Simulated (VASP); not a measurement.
# Mg15AlNO15 (a cell with a defect) in VASP: single point with PBE

Aim: the single point of Mg15AlNO15 (a cell with a defect) with PBE.

Program: VASP 6.6.1. These are calculated values, not measurements. Logs are shortened: lines on timing, memory, paths and dates and some standing lists are left out, and cuts for length are marked.

### 1 The cell of the first run

The cell holds a defect, 32 atoms: a = 7.304 Å, b = 7.304 Å, c = 7.304 Å, α = 109.47°, β = 109.47°, γ = 109.47°.

### 2 Single point, PBE

INCAR

```
PREC = Accurate ; ENCUT = 520
EDIFF = 1E-6 ; ISMEAR = 0
SIGMA = 0.01 ; LREAL = Auto
LASPH = T ; NELM = 80
ALGO = Normal ; ISIF = 2
LWAVE = F ; LCHARG = T
GGA = PE ; LELF = T
LVHAR = T ; NBANDS = 86
```

KPOINTS

```
Automatic mesh
0
Gamma
  2 2 2
```

POSCAR

```
Mg15AlNO15
1.0
   -4.2170000000      4.2170000000      4.2170000000
    4.2170000000     -4.2170000000      4.2170000000
    4.2170000000      4.2170000000     -4.2170000000
Al Mg O N
1 15 15 1
Direct
   -0.0099531194     -0.0099531194      0.0000000000
    0.2504767179      0.2504767179      0.5007799530
    0.5118002580      0.5118002580      0.0000000000
    0.7496967649      0.7496967649      0.4992200470
    0.2500473317      0.4991233795      0.2490760478
    0.5034206687      0.7501289549      0.7532917137
    0.7501289549     -0.0031627588      0.2467082863
    0.0009712839      0.2500473317      0.7509239522
    0.5000209189      0.0000209189      0.5000000000
    0.7496967649      0.2504767179      0.0000000000
    0.0000209189      0.5000209189      0.5000000000
    0.2504767179      0.7496967649      0.0000000000
    0.7501289549      0.5034206687      0.7532917137
   -0.0031627588      0.7501289549      0.2467082863
    0.2500473317      0.0009712839      0.7509239522
    0.4991233795      0.2500473317      0.2490760478
    0.4973934530      0.4973934530      0.4943896212
    0.0030038318      0.0030038318      0.5056103788
    0.2316713235      0.2316713235      0.0000000000
    0.7611483612      0.0024894402      0.7586589210
    0.0024894402      0.2438305192      0.2413410790
    0.2460775459      0.4979409313      0.7481366146
    0.4979409313      0.7498043168      0.2518633854
    0.0030038318      0.4973934530      0.0000000000
    0.2499359140      0.7499359140      0.5000000000
    0.4973934530      0.0030038318      0.0000000000
    0.7499359140      0.2499359140      0.5000000000
    0.2438305192      0.0024894402      0.2413410790
    0.4979409313      0.2460775459      0.7481366146
    0.7498043168      0.4979409313      0.2518633854
    0.0024894402      0.7611483612      0.7586589210
    0.7629997041      0.7629997041      0.0000000000
```

Potentials or basis: VASP PAW PBE potentials, release 64 (Al, Mg, O, N).

The run is started by

```bash
$ cat potpaw_PBE.64/Al/POTCAR potpaw_PBE.64/Mg/POTCAR potpaw_PBE.64/O/POTCAR potpaw_PBE.64/N/POTCAR > POTCAR
$ mpirun -np 1 vasp_std > vasp.out
```

OUTCAR:

```text
PREC = Accurate
   ENCUT = 520
   EDIFF = 1E-6
   ISMEAR = 0
   LREAL = Auto
   LASPH = T
   NELM = 80
   ISIF = 2
   GGA = PE

 ion  position               nearest neighbor table
   1  0.990  0.990  0.000-  32 1.91  19 2.04  21 2.04  28 2.04  31 2.04  20 2.04   6 2.90  13 2.90
                             7 2.90  14 2.90   4 2.99   2 2.99  10 2.99  12 2.99  16 3.04   5 3.04
   2  0.250  0.250  0.501-  22 2.11  29 2.11  18 2.11  17 2.11  28 2.11  21 2.11   3 2.98   8 2.98
                            15 2.98  13 2.98   6 2.98   9 2.98  11 2.98   5 2.98  16 2.98  14 2.98
   3  0.512  0.512  0.000-  32 2.12  29 2.13  22 2.13  30 2.13  23 2.13  19 2.36   6 2.89  13 2.89
                             7 2.89  14 2.89   2 2.98   4 2.98  10 2.98  12 2.98  15 3.05   8 3.05
   4  0.750  0.750  0.499-  23 2.11  30 2.11  17 2.11  18 2.11  20 2.11  31 2.11   3 2.98   5 2.98
                            16 2.98  14 2.98   7 2.98   9 2.98  11 2.98   8 2.98  15 2.98   6 2.98
   5  0.250  0.499  0.249-  17 2.08  24 2.08  21 2.09  23 2.09  19 2.11  25 2.12  16 2.97   8 2.97
                             4 2.98  12 2.98   2 2.98  10 2.98   9 2.99  11 2.99  14 3.01   6 3.01
   6  0.503  0.750  0.753-  32 2.08  22 2.13  20 2.13  17 2.13  26 2.13  25 2.14   3 2.89   1 2.90
                            13 2.94   7 2.94   2 2.98  12 2.98   4 2.98  10 2.98   9 3.00  11 3.00
   7  0.750  0.997  0.247-  32 2.08  23 2.13  21 2.13  26 2.13  18 2.13  27 2.14   3 2.89   1 2.90
                             6 2.94  14 2.94  12 2.98   4 2.98   2 2.98  10 2.98  11 3.00   9 3.00
   8  0.001  0.250  0.751-  18 2.08  24 2.08  20 2.09  22 2.09  19 2.11  27 2.12   5 2.97  15 2.97
                            12 2.98   2 2.98  10 2.98   4 2.98  11 2.99   9 2.99   7 3.01  13 3.01
   9  0.500  0.000  0.500-  23 2.09  29 2.09  27 2.11  25 2.11  28 2.18  20 2.18   2 2.98   4 2.98
[... 17 lines left out ...]
  19  0.232  0.232  0.000-   1 2.04   5 2.11  16 2.11  15 2.11   8 2.11   3 2.36
  20  0.761  0.002  0.759-   1 2.04   8 2.09   4 2.11  10 2.11   6 2.13   9 2.18
  21  0.002  0.244  0.241-   1 2.04   5 2.09   2 2.11  10 2.11   7 2.13  11 2.18
  22  0.246  0.498  0.748-   8 2.09  11 2.09   2 2.11  12 2.11   6 2.13   3 2.13
[... 8 lines left out ...]
  31  0.002  0.761  0.759-   1 2.04  15 2.09  12 2.11   4 2.11  13 2.13  11 2.18
  32  0.763  0.763  0.000-   1 1.91   6 2.08  13 2.08   7 2.08  14 2.08   3 2.12

  LATTYP: Found a body centered cubic cell.
 ALAT       =     8.4340000000

  Lattice vectors:

 A1 = (  -4.2170000000,   4.2170000000,   4.2170000000)
 A2 = (   4.2170000000,  -4.2170000000,   4.2170000000)
 A3 = (   4.2170000000,   4.2170000000,  -4.2170000000)

Analysis of symmetry for initial positions (statically):
=====================================================================
 Subroutine PRICEL returns:
 Original cell was already a primitive cell.

 Routine SETGRP: Setting up the symmetry group for a
 body centered cubic supercell.

 Subroutine GETGRP returns: Found  8 space group operations
 (whereof  8 operations were pure point group operations)
 out of a pool of 48 trial point group operations.

The static configuration has the point symmetry C_4v.

Analysis of symmetry for dynamics (positions and initial velocities):
=====================================================================
 Subroutine PRICEL returns:
 Original cell was already a primitive cell.

 Routine SETGRP: Setting up the symmetry group for a
 body centered cubic supercell.

 Subroutine GETGRP returns: Found  8 space group operations
 (whereof  8 operations were pure point group operations)
 out of a pool of 48 trial point group operations.

The dynamic configuration has the point symmetry C_4v.

 Subroutine INISYM returns: Found  8 space group operations
 (whereof  8 operations are pure point group operations),
 and found     1 'primitive' translations

----------------------------------------------------------------------------------------

                                     Primitive cell

  volume of cell :     299.9651

  direct lattice vectors                    reciprocal lattice vectors
    -4.217000000  4.217000000  4.217000000     0.000000000  0.118567702  0.118567702
     4.217000000 -4.217000000  4.217000000     0.118567702  0.000000000  0.118567702
     4.217000000  4.217000000 -4.217000000     0.118567702  0.118567702  0.000000000

  length of vectors
     7.304058256  7.304058256  7.304058256     0.167680052  0.167680052  0.167680052

  position of ions in fractional coordinates (direct lattice)
     0.990046881  0.990046881  0.000000000
     0.250476718  0.250476718  0.500779953
     0.511800258  0.511800258  0.000000000
     0.749696765  0.749696765  0.499220047
     0.250047332  0.499123379  0.249076048
     0.503420669  0.750128955  0.753291714
[... 24 lines left out ...]
     0.002489440  0.761148361  0.758658921
     0.762999704  0.762999704  0.000000000

  ion indices of the primitive-cell ions
   primitive index   ion index
                 1           1
                 2           2
                 3           3
                 4           4
                 5           5
                 6           6
[... 24 lines left out ...]
                31          31
                32          32

----------------------------------------------------------------------------------------

 KPOINTS: Automatic mesh

Automatic generation of k-mesh.
 Grid dimensions read from file:
 generate k-points for:    2    2    2

 Generating k-lattice:

  Cartesian coordinates                     Fractional coordinates (reciprocal lattice)
     0.000000000  0.059283851  0.059283851     0.500000000  0.000000000  0.000000000
     0.059283851  0.000000000  0.059283851     0.000000000  0.500000000  0.000000000
     0.059283851  0.059283851  0.000000000     0.000000000  0.000000000  0.500000000

  Length of vectors
     0.083840026  0.083840026  0.083840026

  Shift w.r.t. Gamma in fractional coordinates (k-lattice)
     0.000000000  0.000000000  0.000000000

 Subroutine IBZKPT returns following result:
 ===========================================

 Found      4 irreducible k-points:

 Following reciprocal coordinates:
            Coordinates               Weight
  0.000000  0.000000  0.000000      1.000000
  0.500000  0.000000  0.000000      4.000000
  0.000000  0.000000  0.500000      2.000000
  0.500000  0.500000  0.500000      1.000000
   k-points           NKPTS =      4   k-points in BZ     NKDIM =      4   number of bands    NBANDS=     86
   number of dos      NEDOS =    301   number of ions     NIONS =     32
   total plane-waves  NPLWV = 157464
   dimension x,y,z NGX =    54 NGY =   54 NGZ =   54
   dimension x,y,z NGXF=   108 NGYF=  108 NGZF=  108
   ions per type =               1  15  15   1
   NGX,Y,Z   is equivalent  to a cutoff of  12.29, 12.29, 12.29 a.u.
   NGXF,Y,Z  is equivalent  to a cutoff of  24.58, 24.58, 24.58 a.u.
 SYSTEM =  unknown system
   PREC   = accura    normal or accurate (medium, high low for compatibility)
   ISTART =      0    job   : 0-new  1-cont  2-samecut
   ICHARG =      2    charge: 1-file 2-atom 10-const
   ISPIN  =      1    spin polarized calculation?
   LNONCOLLINEAR =      F non collinear calculations
   LSORBIT =      F    spin-orbit coupling
   LASPH  =      T    aspherical Exc in radial PAW
   ENCUT  =  520.0 eV  38.22 Ry    6.18 a.u.  13.58 13.58 13.58*2*pi/ulx,y,z
   NELM   =     80;   NELMIN=  2; NELMDL= -5     # of ELM steps
   EDIFF  = 0.1E-05   stopping-criterion for ELM
   LREAL  =      T    real-space projection
   EDIFFG = 0.1E-04   stopping-criterion for IOM
   NSW    =      0    number of steps for IOM
   IBRION =     -1    ionic relax: 0-MD 1-quasi-New 2-CG
   NFREE  =      0    steps in history (QN), initial steepest desc. (CG)
   ISIF   =      2    stress and relaxation
   ISYM   =      2    0-nonsym 1-usesym 2-fastsym
   POTIM  = 0.5000    time-step for ionic-motion
   TEBEG  =    0.0;   TEEND  =   0.0 temperature during run
   PSTRESS=    0.0 pullay stress
   NELECT =     128.0000    total number of electrons
   NUPDOWN=      -1.0000    fix difference up-down
   EMIN   =  10.00;   EMAX   =-10.00  energy-range for DOS
   EFERMI =   0.00;   METHOD = LEGACY
   ISMEAR =     0;   SIGMA  =   0.01  broadening in eV -4-tet -1-fermi 0-gaus
   EFERMI_NEDOS =   21; number of points for ismear=-14 and -15
   IALGO  =     38    algorithm
   IMIX   =      4    mixing-type and parameters
     AMIX     =   0.40;   BMIX     =  1.00
     AMIX_MAG =   1.60;   BMIX_MAG =  1.00
  volume/ion in A,a.u.               =       9.37        63.26
  Fermi-wavevector in a.u.,A,eV,Ry     =   1.232503  2.329092 20.668107  1.519063
  Thomas-Fermi vector in A             =   2.367270
   LORBIT       =      0    0 simple, 1 ext, 2 COOP (PROOUT), +10 PAW based schemes
   GGA     = PE    functional components
   LHFCALC =     F    Hartree Fock is set to
   AEXX    =    0.0000 exact exchange contribution
   IVDW    =     0    specifies the selected vdW correction
   LEPSILON=     F    determine dielectric tensor
   LRPA    =     F    only Hartree local field effects (RPA)
 non-spin polarized calculation
 Gauss-broadening in eV      SIGMA  =   0.01
  energy-cutoff  :      520.00
  volume of cell :      299.97
 maximum number of plane-waves:      8128
   NGX = 27   NGY = 27   NGZ = 27

 number of electron     128.0000014 magnetization

 Free energy of the ion-electron system (eV)
  ---------------------------------------------------
  ext. energy  EPLUGINS =         0.00000000
  ---------------------------------------------------
  free energy    TOTEN  =      -192.17682372 eV

  energy without entropy =     -192.17682372  energy(sigma->0) =     -192.17682372

 E-fermi :   4.4828     XC(G=0): -11.1000

 val. band max:        4.4166937527   @ k =   0.0000   0.0000   0.0000
 cond. band min:       7.9945458582   @ k =   0.0000   0.0000   0.0000
 fundamental gap:      3.5778521055
 Fermi energy:         4.4827610679

 k-point     1 :       0.0000    0.0000    0.0000
  band No.  band energies     occupation
      1     -14.0063      2.00000
      2     -13.0290      2.00000
      3     -13.0290      2.00000
      4     -13.0236      2.00000
      5     -12.8498      2.00000
      6     -12.7661      2.00000
[... 305 lines left out ...]
     75      14.1096      0.00000
     76      14.1922      0.00000
 [bands above 76 left out]

------------------------ aborting loop because EDIFF is reached ----------------------------------------

  FORCE on cell =-STRESS in cart. coord.  units (eV):
  Direction    XX          YY          ZZ          XY          YZ          ZX
  --------------------------------------------------------------------------------------
  -------------------------------------------------------------------------------------
  Total        5.4594615      5.4594615      5.0509904      0.0000000     -0.0000000      0.0000000
  in kB       29.1601392     29.1601392     26.9784087      0.0000000     -0.0000000      0.0000000
  external PRESSURE =      28.4328957 kB  Pullay stress =       0.0000000 kB

 VOLUME and BASIS-vectors are now :
 -----------------------------------------------------------------------------
  energy-cutoff  :      520.00
  volume of cell :      299.97
      direct lattice vectors                 reciprocal lattice vectors
    -4.217000000  4.217000000  4.217000000     0.000000000  0.118567702  0.118567702
     4.217000000 -4.217000000  4.217000000     0.118567702  0.000000000  0.118567702
     4.217000000  4.217000000 -4.217000000     0.118567702  0.118567702  0.000000000

 POSITION                                       TOTAL-FORCE (eV/Angst)
 -----------------------------------------------------------------------------------
      0.00000      0.00000      8.35006        -0.000000     -0.000000     -0.029280
      2.11179      2.11179      0.00073         0.000889      0.000889      0.001847
      0.00000      0.00000      4.31652        -0.000000     -0.000000      0.015996
      2.10521      2.10521      4.21773        -0.000889     -0.000889      0.001847
      2.10071      0.00000      2.10890         0.011276     -0.000000     -0.003052
      4.21700      2.13626      2.10959        -0.000000      0.003949     -0.002760
[... 24 lines left out ...]
      6.39853      0.00000      0.02100        -0.025521     -0.000000      0.008747
      0.00000      0.00000      6.43514        -0.000000     -0.000000     -0.008292
 -----------------------------------------------------------------------------------
    total drift:                                0.000000      0.000000      0.013698

  FREE ENERGIE OF THE ION-ELECTRON SYSTEM (eV)
  ---------------------------------------------------
  free  energy   TOTEN  =      -192.1768237233 eV

  energy  without entropy=     -192.1768237233  energy(sigma->0) =     -192.17682372
```

It took 4 min on 1 thread of Intel Xeon Platinum 8259CL at 2.50GHz (Skylake/Cascade Lake), shared host; peak memory 0.43 GiB.

What came out:

- Free energy: -192.1768 eV
- Pressure: 2.8 GPa
- Largest force: 0.029 eV/Å
- Band gap on the k mesh: 3.58 eV

Forces in eV/Å, atoms in the order of the input:
```
Al   0.000  0.000 -0.029
Mg   0.001  0.001  0.002
Mg   0.000  0.000  0.016
Mg  -0.001 -0.001  0.002
Mg   0.011  0.000 -0.003
Mg   0.000  0.004 -0.003
Mg  -0.004  0.000 -0.003
Mg   0.000 -0.011 -0.003
Mg   0.000  0.000 -0.001
Mg   0.001 -0.001  0.002
Mg   0.000  0.000 -0.001
Mg  -0.001  0.001  0.002
Mg   0.004  0.000 -0.003
Mg   0.000 -0.004 -0.003
Mg  -0.011  0.000 -0.003
Mg   0.000  0.011 -0.003
O   -0.008 -0.008  0.002
O    0.008  0.008  0.002
O    0.000  0.000  0.021
O    0.000 -0.026  0.009
O    0.026  0.000  0.009
O    0.000  0.002 -0.007
O   -0.002  0.000 -0.007
O   -0.008  0.008  0.002
O    0.000  0.000  0.001
O    0.008 -0.008  0.002
O    0.000  0.000  0.001
O    0.000  0.026  0.009
O    0.002  0.000 -0.007
O    0.000 -0.002 -0.007
O   -0.026  0.000  0.009
N    0.000  0.000 -0.008
```

Levels at points of the mesh, in eV from the valence-band top:
```csv
k point,band 60,band 61,band 62,band 63,band 64,band 65,band 66,band 67,band 68,band 69
"(0.00, 0.00, 0.00)",-1.26,-1.26,-0.48,0.00,0.00,3.58,7.49,7.80,7.80,7.91
"(0.50, 0.00, 0.00)",-1.61,-1.29,-0.63,-0.14,-0.09,5.51,5.64,6.86,7.07,7.22
"(0.00, 0.00, 0.50)",-1.57,-1.29,-0.68,-0.16,-0.04,5.56,5.58,6.86,7.04,7.10
"(0.50, 0.50, 0.50)",-1.65,-1.65,-0.64,-0.11,-0.11,6.44,6.49,6.49,6.72,6.73
```

Caveat: the k points lie up to 0.53 Å⁻¹ apart.
